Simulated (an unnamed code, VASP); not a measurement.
**NaY: VASP beside the unnamed code**

File INCAR:

```
PREC     = Accurate       # precision mode
ENCUT    = 600            # plane-wave cutoff, eV
EDIFF    = 1E-6           # SCF threshold, eV
ISMEAR   = 0              # smearing method
SIGMA    = 0.1            # smearing width, eV
LREAL    = False          # projectors in reciprocal space
LASPH    = True           # aspherical terms in the spheres
NELM     = 100            # most SCF steps
ALGO     = Normal         # electronic algorithm
ISIF     = 3              # what is computed and relaxed
LWAVE    = False          # write WAVECAR
LCHARG   = False          # write CHGCAR
GGA      = PS             # functional
IBRION   = 2              # ionic algorithm
NSW      = 100            # ionic steps
EDIFFG   = -0.005         # ionic threshold
```

File KPOINTS:

```
Automatic mesh
0
Gamma
  12 12 12
```

The input POSCAR:

```
NaY
1.0
    3.7502294851      0.0000000000      0.0000000000
    0.0000000000      3.7502294851      0.0000000000
    0.0000000000      0.0000000000      3.7502294851
Na Y
1 1
Direct
    0.5000000000      0.5000000000      0.5000000000
    0.0000000000      0.0000000000      0.0000000000
```

Input for the unnamed code:

```yaml
crystal:
  lattice:
    - [3.7502294851, 0.0, 0.0]
    - [0.0, 3.7502294851, 0.0]
    - [0.0, 0.0, 3.7502294851]
  atoms:
    - { symbol: Na, position: [0.5, 0.5, 0.5] }
    - { symbol: "Y", position: [0.0, 0.0, 0.0] }
basis:
  ecutwfc: 420
kpoints:
  mp_grid: { grid: [12, 12, 12] }
hamiltonian:
  xc: pbesol
scf:
  occupations: { method: gaussian, width: 0.1 }
output:
  forces: true
  stress: true
  eigenvalues: true
relax:
  adjacent_minimum: "off"
  f_tol: 0.005
  max_steps: 80
  cell: { stress_tol: 0.05 }
```

The cell comes from a database or a generator and needn't be the stable form of this composition.

Alike in both runs: task relaxation of cell and atoms; functional PBEsol; k mesh 12 × 12 × 12; occupations gaussian, width 0.1 eV; no spin polarisation.

|  | VASP | unnamed code |
| --- | --- | --- |
| version | VASP 6.6.1 | unnamed code |
| potentials or method | VASP PAW PBE potentials, release 64 (Na_pv, Y_sv) | scalar-relativistic, plane waves, PAW |
| plane-wave cutoff (eV) | 600 | 420 |
| valence electrons in the cell | 18 | 20 |

|  | VASP | unnamed code | unnamed code less VASP |
| --- | --- | --- | --- |
| gap on the k mesh at the Fermi level, each at its own relaxed structure (eV) | none | none | - |
| relaxed volume (Å³/atom) | 31.03 | 31.01 | -0.021 |
| relaxed cell length with the largest relative difference (Å) | 3.959 | 3.958 | -0.0009 |
| energy change over the relaxation (meV/atom) | -70 | -71 | -0.5 |

A gap of «none» marks a metal or a gap that the smearing closes. The two sets of potentials don't hold the same shells in valence.

Caveats: the volume moved by over 15 % (VASP); the PAW data sets were made with another functional, which shifts forces and pressure a little (VASP).

Run times:

|  | VASP | unnamed code |
| --- | --- | --- |
| wall time | not given | 19 s |
| run on | 1 core | 1 thread |
| processor | Intel Xeon Platinum 8259CL (Skylake/Cascade Lake) | Arm Neoverse V2 |
| launch command | `mpirun -np 1 vasp_std > vasp.out` | `dft run input.yaml --threads 1 --pin off --max-ram 3072MiB --backend cpu --events-out ev --progress --plain --runs-dir out` |

Each time is that of a single run on a host shared with other jobs, which can slow it. The unnamed code's time covers its whole relaxation, of 5 steps. The unnamed code was a development build. These times show the scale of the cost.
